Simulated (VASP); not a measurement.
Level of theory: PBE GGA with D4 dispersion, VASP's PBE PAW potentials (set 64) (plane waves; VASP).

Input for VASP

File POSCAR:
```
AuAl2
1
    0.0000000000     3.0243048245     3.0243048245
    3.0243048245     0.0000000000     3.0243048245
    3.0243048245     3.0243048245     0.0000000000
Al Au
2 1
Direct
  0.2500000000   0.2500000000   0.2500000000
  0.7500000000   0.7500000000   0.7500000000
  0.0000000000   0.0000000000   0.0000000000
```

File KPOINTS:
```
Regular mesh
0
G
  9 9 9
```

### INCAR
```
SYSTEM = AuAl2
PREC = Accurate
ENCUT = 520
EDIFF = 1E-7
NELM = 100
ALGO = Normal
LREAL = .FALSE.
LASPH = .TRUE.
ISMEAR = 1
SIGMA = 0.1
GGA = PE
IVDW = 13
LMAXMIX = 6
LWAVE = .FALSE.
LCHARG = .FALSE.
ISIF = 2
```

POTCAR, in this order: Al Au (PBE.64 set). Program: vasp_std.

Output of the run:

OSZICAR:
```
       N       E                     dE             d eps       ncg     rms          rms(c)
DAV:   1     0.592810928083E+02    0.59281E+02   -0.70774E+03   856   0.117E+03
DAV:   2    -0.113069925427E+02   -0.70588E+02   -0.65159E+02   944   0.201E+02
DAV:   3    -0.132422020435E+02   -0.19352E+01   -0.19134E+01  1044   0.324E+01
DAV:   4    -0.132591779778E+02   -0.16976E-01   -0.16970E-01  1004   0.352E+00
DAV:   5    -0.132594386114E+02   -0.26063E-03   -0.26062E-03  1060   0.467E-01    0.884E+00
DAV:   6    -0.121178532509E+02    0.11416E+01   -0.63978E+00   948   0.283E+01    0.405E+00
DAV:   7    -0.120445122185E+02    0.73341E-01   -0.29858E-01   900   0.648E+00    0.185E+00
DAV:   8    -0.120171989771E+02    0.27313E-01   -0.27709E-02   972   0.130E+00    0.406E-01
DAV:   9    -0.120160558492E+02    0.11431E-02   -0.39643E-03   980   0.755E-01    0.189E-01
DAV:  10    -0.120162072550E+02   -0.15141E-03   -0.26011E-04   924   0.131E-01    0.359E-02
DAV:  11    -0.120162023781E+02    0.48769E-05   -0.80873E-06  1008   0.251E-02    0.139E-02
DAV:  12    -0.120162042130E+02   -0.18349E-05   -0.47246E-06   892   0.150E-02    0.344E-03
DAV:  13    -0.120162042748E+02   -0.61732E-07   -0.19517E-07   804   0.467E-03
   1 F= -.13217881E+02 E0= -.13217385E+02  d E =-.148977E-02
```

File OUTCAR:
```
------------------------ aborting loop because EDIFF is reached ----------------------------------------
  Edisp (eV):   -1.20168
  FORCE on cell =-STRESS in cart. coord.  units (eV):
  Direction    XX          YY          ZZ          XY          YZ          ZX
  --------------------------------------------------------------------------------------
  Total      -1.05754    -1.05754    -1.05754     0.00000     0.00000    -0.00000
  in kB     -30.62677   -30.62677   -30.62677     0.00000     0.00000    -0.00000
  external pressure =      -30.63 kB  Pullay stress =        0.00 kB
  volume of cell :       55.32
      direct lattice vectors                 reciprocal lattice vectors
     0.000000000  3.024304825  3.024304825    -0.165327250  0.165327250  0.165327250
     3.024304825  0.000000000  3.024304825     0.165327250 -0.165327250  0.165327250
     3.024304825  3.024304825  0.000000000     0.165327250  0.165327250 -0.165327250
 POSITION                                       TOTAL-FORCE (eV/Angst)
 -----------------------------------------------------------------------------------
      1.51215      1.51215      1.51215        -0.000000     -0.000000     -0.000000
      4.53646      4.53646      4.53646         0.000000      0.000000      0.000000
      0.00000      0.00000      0.00000        -0.000000      0.000000     -0.000000
 -----------------------------------------------------------------------------------
    total drift:                                0.000000     -0.000000      0.000000
  FREE ENERGIE OF THE ION-ELECTRON SYSTEM (eV)
  ---------------------------------------------------
  free  energy   TOTEN  =       -13.2178813552 eV

  energy  without entropy=      -13.2163915862  energy(sigma->0) =      -13.21738477
```
(Selected blocks of OUTCAR.)

The compound is AuAl2 in the fluorite structure. This cell is one point of a volume scan, at 1.03 of the reference volume. The electron count is odd and the run is not spin-polarised, which forces a metal.
